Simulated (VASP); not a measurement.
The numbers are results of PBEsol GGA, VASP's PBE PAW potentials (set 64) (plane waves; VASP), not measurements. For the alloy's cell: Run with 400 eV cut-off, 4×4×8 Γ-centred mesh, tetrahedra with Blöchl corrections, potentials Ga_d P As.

```
end member          E (eV/atom)  V (Å³/atom)  gap (eV)
------------------  -----------  -----------  --------
GaAs (zinc blende)      -4.5444        22.63      0.44
GaP (zinc blende)       -4.9607        20.04      1.45
```

An ordered cell with a fraction 0.75 of the second end member relaxes to

```xyz
8
Lattice="0.0001 5.4903 5.4811 5.4903 0.0001 5.4811 2.7452 2.7452 0.0000" Properties=species:S:1:pos:R:3 pbc="T T T"
Ga     2.7452     2.7452     0.0035
Ga     5.4626     2.7729     2.7659
Ga     2.7729     5.4626     2.7659
Ga     2.7452     2.7452     5.4279
P      1.3726     1.3726     1.3693
P      4.1187     1.3717     4.1100
P      1.3717     4.1187     4.1100
As     4.1178     4.1178     6.8531
```

Question: Estimate the mixing energy, the deviation from a linear volume and the gap.

Answer: Its energy is -4.8485 eV/atom, so the mixing energy is 8 meV/atom. The volume of 20.65 Å³/atom lies -0.2 % from the linear mean. The gap is 1.25 eV against a linear mean of 1.20 eV, formally a bowing parameter of -0.3 eV for this ordering. But the gap is direct in GaAs and indirect in GaP and in this cell, so the linear mean mixes different band edges, and this isn't the bowing of any single gap.
